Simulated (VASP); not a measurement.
Computed with PBE GGA with D3 dispersion (Becke-Johnson damping), VASP's PBE PAW potentials (set 64) (plane waves; VASP).

Input for VASP

**KPOINTS**
```
Automatic mesh
0
Gamma
12 12 7
0 0 0
```

**INCAR**
```
SYSTEM  =  Dy
PREC  =  Accurate; ENCUT  =  520; LREAL  =  F
LASPH  =  T
EDIFF  =  1E-7; NELM  =  100; ALGO  =  Normal
LMAXMIX  =  6
ISMEAR  =  1; SIGMA  =  0.1
GGA  =  PE; IVDW  =  12
IBRION  =  2; NSW  =  30; ISIF  =  4
EDIFFG  =  -0.01
LWAVE  =  F; LCHARG  =  F
```

POSCAR:
```
Dy
1.0
  1.8184328406  -3.1496178704   0.0000000000
  1.8184328406   3.1496178704   0.0000000000
  0.0000000000   0.0000000000   5.6227582401
Dy
2
Cart
  1.8184328406   1.0498747232   1.4056895600
  1.8184328406  -1.0498747232   4.2170686801
```

POTCAR, in this order: Dy_3 (PBE.64 set). Program: vasp_std.

The resulting files:

### OSZICAR
```
       N       E                     dE             d eps       ncg     rms          rms(c)
DAV:   1     0.506142067234E+02    0.50614E+02   -0.87481E+03  1976   0.124E+03
DAV:   2    -0.562839518275E+01   -0.56243E+02   -0.55171E+02  2006   0.315E+02
DAV:   3    -0.893344746896E+01   -0.33051E+01   -0.31258E+01  2761   0.414E+01
DAV:   4    -0.904918112743E+01   -0.11573E+00   -0.11285E+00  2608   0.851E+00
DAV:   5    -0.905358340547E+01   -0.44023E-02   -0.43417E-02  2875   0.114E+00    0.239E+01
DAV:   6    -0.905332499561E+01    0.25841E-03   -0.24160E-02  3035   0.145E+00    0.143E+01
DAV:   7    -0.906110486527E+01   -0.77799E-02   -0.44740E-02  2994   0.199E+00    0.236E-01
DAV:   8    -0.906079296385E+01    0.31190E-03   -0.24976E-03  2521   0.420E-01    0.637E-02
DAV:   9    -0.906080850198E+01   -0.15538E-04   -0.22345E-04  2521   0.137E-01    0.327E-02
DAV:  10    -0.906080166176E+01    0.68402E-05   -0.39332E-05  2609   0.502E-02    0.428E-02
DAV:  11    -0.906080247576E+01   -0.81399E-06   -0.49832E-06  2426   0.185E-02    0.110E-03
DAV:  12    -0.906080272464E+01   -0.24888E-06   -0.44243E-07  2417   0.630E-03    0.344E-03
DAV:  13    -0.906080260182E+01    0.12282E-06   -0.42906E-08  1463   0.183E-03    0.483E-04
DAV:  14    -0.906080259947E+01    0.23490E-08   -0.72103E-09  1458   0.960E-04
   1 F= -.98319890E+01 E0= -.98310789E+01  d E =-.983199E+01
       N       E                     dE             d eps       ncg     rms          rms(c)
DAV:   1    -0.906240916047E+01   -0.16066E-02   -0.57530E-02  1976   0.182E+00    0.156E-01
DAV:   2    -0.906169721897E+01    0.71194E-03   -0.12191E-03  2576   0.373E-01    0.987E-02
DAV:   3    -0.906136417375E+01    0.33305E-03   -0.38239E-04  2525   0.164E-01    0.555E-02
DAV:   4    -0.906136524168E+01   -0.10679E-05   -0.77392E-05  2909   0.679E-02    0.254E-02
DAV:   5    -0.906136531489E+01   -0.73212E-07   -0.15375E-06  2562   0.987E-03    0.867E-03
DAV:   6    -0.906136512650E+01    0.18839E-06   -0.30680E-07  2399   0.452E-03    0.150E-03
DAV:   7    -0.906136509876E+01    0.27739E-07   -0.34795E-08  1188   0.178E-03
   2 F= -.98325284E+01 E0= -.98317248E+01  d E =-.539353E-03
       N       E                     dE             d eps       ncg     rms          rms(c)
DAV:   1    -0.906284775700E+01   -0.14826E-02   -0.68677E-02  1976   0.199E+00    0.171E-01
DAV:   2    -0.906198829013E+01    0.85947E-03   -0.14627E-03  2576   0.408E-01    0.109E-01
DAV:   3    -0.906158902222E+01    0.39927E-03   -0.45592E-04  2510   0.178E-01    0.621E-02
DAV:   4    -0.906158993485E+01   -0.91263E-06   -0.93260E-05  2894   0.746E-02    0.281E-02
DAV:   5    -0.906159001705E+01   -0.82202E-07   -0.18570E-06  2562   0.109E-02    0.910E-03
DAV:   6    -0.906158980689E+01    0.21017E-06   -0.37595E-07  2512   0.495E-03    0.158E-03
DAV:   7    -0.906158977963E+01    0.27255E-07   -0.40931E-08  1153   0.190E-03
   3 F= -.98327323E+01 E0= -.98320724E+01  d E =-.743250E-03
```

**OUTCAR**
```
------------------------ aborting loop because EDIFF is reached ----------------------------------------
 Edisp (eV)   -0.77114
  FORCE on cell =-STRESS in cart. coord.  units (eV):
  Direction    XX          YY          ZZ          XY          YZ          ZX
  --------------------------------------------------------------------------------------
  Total      -0.93973    -0.93973    -0.94004    -0.00000     0.00000     0.00000
  in kB     -23.37656   -23.37656   -23.38423    -0.00000     0.00000     0.00000
  external pressure =      -23.38 kB  Pullay stress =        0.00 kB
  volume of cell :       64.41
      direct lattice vectors                 reciprocal lattice vectors
     1.812027575 -3.138523645  0.000000000     0.275933991 -0.159310573  0.000000000
     1.812027575  3.138523645 -0.000000000     0.275933991  0.159310573 -0.000000000
     0.000000000  0.000000000  5.662579802     0.000000000  0.000000000  0.176597953
 POSITION                                       TOTAL-FORCE (eV/Angst)
 -----------------------------------------------------------------------------------
      1.81203      1.04618      1.41564         0.000000      0.000000      0.000000
      1.81203     -1.04618      4.24693        -0.000000     -0.000000      0.000000
 -----------------------------------------------------------------------------------
    total drift:                                0.000000      0.000103     -0.000011
  FREE ENERGIE OF THE ION-ELECTRON SYSTEM (eV)
  ---------------------------------------------------
  free  energy   TOTEN  =        -9.8327322648 eV

  energy  without entropy=       -9.8307526931  energy(sigma->0) =       -9.83207241

 reached required accuracy - stopping structural energy minimisation
```
(Selected blocks of OUTCAR.)

**CONTCAR**
```
Dy
   1.00000000000000
     1.8120275745143268   -3.1385236448043572    0.0000000000000000
     1.8120275745143268    3.1385236448043572   -0.0000000000000000
     0.0000000000000000    0.0000000000000000    5.6625798023769462
  Dy
     2
Direct
     0.3333330000000032    0.6666669999999968    0.2500000000000000
     0.6666669999999968    0.3333330000000032    0.7500000000000000
```

File OUTCAR:
```
 val. band max:        3.0324212505   @ k =   0.3333   0.1667   0.4286

 cond. band min:       3.0473888635   @ k =   0.4167   0.0000   0.1429


 Fermi energy:         3.0413387502

 k-point     1 :       0.0000    0.0000    0.0000
  band No.  band energies     occupation
      1     -20.6125      2.00000
      2     -20.0740      2.00000
      3     -20.0740      2.00000
      4     -19.9684      2.00000
      5     -19.9684      2.00000
      6     -19.9213      2.00000
      7      -2.0348      2.00000
      8       0.9157      2.00000
      9       4.2649     -0.00000
     10       4.8406     -0.00000
     11       4.8406     -0.00000
     12       5.2257      0.00000
     13       5.5345      0.00000

 k-point     2 :       0.0833    0.0000    0.0000
  band No.  band energies     occupation
      1     -20.5984      2.00000
      2     -20.1023      2.00000
      3     -20.0838      2.00000
      4     -19.9986      2.00000
      5     -19.9720      2.00000
      6     -19.9282      2.00000
      7      -1.8728      2.00000
      8       1.0729      2.00000
      9       4.0694     -0.00000
     10       4.4525     -0.00000
     11       4.9947     -0.00000
     12       5.3381      0.00000
     13       5.5204      0.00000

 k-point     3 :       0.1667    0.0000    0.0000
  band No.  band energies     occupation
      1     -20.5581      2.00000
      2     -20.1799      2.00000
      3     -20.1096      2.00000
      4     -20.0789      2.00000
      5     -19.9826      2.00000
      6     -19.9488      2.00000
      7      -1.4094      2.00000
      8       1.4925      2.00000
      9       3.5875     -0.00000
     10       3.8667     -0.00000
     11       4.9185     -0.00000
     12       5.4096      0.00000
     13       5.4495      0.00000

 k-point     4 :       0.2500    0.0000    0.0000
  band No.  band energies     occupation
      1     -20.4971      2.00000
      2     -20.2863      2.00000
      3     -20.1838      2.00000
...
```

The 4f electrons are frozen in the core of the lanthanide potential, so 4f levels and their magnetism are missing, and the run has no spin polarization. Dy is a metal: the "val. band max" and "cond. band min" in OUTCAR are only the mesh's levels next to the Fermi energy, not the edges of a gap.

The crystal is elemental Dy in the hcp structure. This cell is one point of a volume scan, at 1.06 of the reference volume. Symmetry was kept, so distortions that lower it aren't found.
